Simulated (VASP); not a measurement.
An input for Quantum ESPRESSO's pw.x (written as the equivalent of a VASP run, and not itself run):

```
&CONTROL
  calculation = 'scf'
  pseudo_dir = './pseudo'
  outdir = './out'
  tprnfor = .true.
  tstress = .true.
/
&SYSTEM
  ibrav = 0
  nat = 2
  ntyp = 2
  ecutwfc = 84
  occupations = 'smearing'
  smearing = 'gaussian'
  degauss = 0.003675
  input_dft = 'pbe'
/
&ELECTRONS
  conv_thr = 7.3e-08
  electron_maxstep = 100
/
ATOMIC_SPECIES
  Cs 132.905 Cs.upf
  F 18.998 F.upf
CELL_PARAMETERS angstrom
     0.0000000    3.0050000    3.0050000
     3.0050000    0.0000000    3.0050000
     3.0050000    3.0050000    0.0000000
ATOMIC_POSITIONS crystal
  Cs   0.0000000  0.0000000  0.0000000
  F    0.5000000  0.5000000  0.5000000
K_POINTS automatic
  7 7 7 0 0 0
```

Problem. Write the VASP files for the same calculation (PBE).

Solution. Several could match; the one computed here: 
### POSCAR
```
CsF
1.0
  0.0000000000   3.0050000000   3.0050000000
  3.0050000000   0.0000000000   3.0050000000
  3.0050000000   3.0050000000   0.0000000000
Cs F
1 1
Cartesian
  0.0000000000   0.0000000000   0.0000000000
  3.0050000000   3.0050000000   3.0050000000
```

**KPOINTS**
```
Regular mesh
0
G
 7 7 7
0 0 0
```

### INCAR
```
! general
SYSTEM  = CsF
PREC    = Accurate
ENCUT   = 520
LREAL   = F
LASPH   = T
ISYM    = 1

! electronic loop
EDIFF   = 1E-6
NELM    = 100
ALGO    = Normal
LMAXMIX = 4

! smearing
ISMEAR  = 0
SIGMA   = 0.05

! functional
GGA     = PE

! ions
ISIF    = 2

! output
LWAVE   = F
LCHARG  = F
```

POTCAR, in this order: Cs_sv F (PBE.64 set). Program: vasp_std.

Limits of the translation: the potentials are each code's own (VASP's PAW set, PseudoDojo norm-conserving files in pw.x), so ENCUT and ecutwfc are chosen apart and not converted; conv_thr bounds pw.x's estimated SCF error, while EDIFF bounds the energy change between steps.

The compound is CsF in the rock salt structure. The cell was not relaxed at this level. The run is one of a series of settings (ISYM = 1 against the base run), some of them coarse on purpose.
